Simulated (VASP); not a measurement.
VASP runs on Rh (fcc) share one base input (PBE GGA, plane waves, VASP's PBE PAW potentials (set 64)) and change the settings named in each case.

### POSCAR
```
Rh
2.6870060
  0.0000000000   0.7071067203   0.7071067203
  0.7071067203   0.0000000000   0.7071067203
  0.7071067203   0.7071067203   0.0000000000
Rh
1
Cartesian
  0.0000000000   0.0000000000   0.0000000000
```

**INCAR**
```
# general
SYSTEM  = Rh
PREC    = Accurate
ENCUT   = 550   # plane-wave cut-off (eV)
LREAL   = .FALSE.
LASPH   = .TRUE.

# electronic loop
EDIFF   = 1E-7   # SCF stop (eV)
NELM    = 100   # most electronic steps
ALGO    = Normal   # blocked Davidson
LMAXMIX = 4

# smearing
ISMEAR  = 1   # Methfessel-Paxton
SIGMA   = 0.1

# functional
GGA     = PE

# ions
ISIF    = 2   # forces and stress, cell fixed

# output
LWAVE   = .FALSE.
LCHARG  = .FALSE.
```

KPOINTS:
```
Automatic mesh
0
Gamma
14 14 14
0 0 0
```

POTCAR, in this order: Rh_pv (PBE.64 set). Program: vasp_std.

```json
[
 {"change": "base run", "P (GPa)": "6.41", "electronic steps": "13"},
 {"change": "NBANDS = 9, NEDOS = 601", "P (GPa)": "6.39", "electronic steps": "11"},
 {"change": "NBANDS = 10, NEDOS = 601", "P (GPa)": "6.39", "electronic steps": "11"},
 {"change": "NBANDS = 12, NEDOS = 601", "P (GPa)": "6.41", "electronic steps": "13"},
 {"change": "NBANDS = 16, NEDOS = 601", "P (GPa)": "6.42", "electronic steps": "13"},
 {"change": "NBANDS = 24, NEDOS = 601", "P (GPa)": "6.42", "electronic steps": "13"},
 {"change": "NBANDS = 40, NEDOS = 601", "P (GPa)": "6.42", "electronic steps": "13"},
 {"change": "NBANDS = 72, NEDOS = 601", "P (GPa)": "6.42", "electronic steps": "13"},
 {"change": "NBANDS = 136, NEDOS = 601", "P (GPa)": "6.40", "electronic steps": "11"}
]
```

The compound is Rh in the fcc structure. The cell was not relaxed at this level.
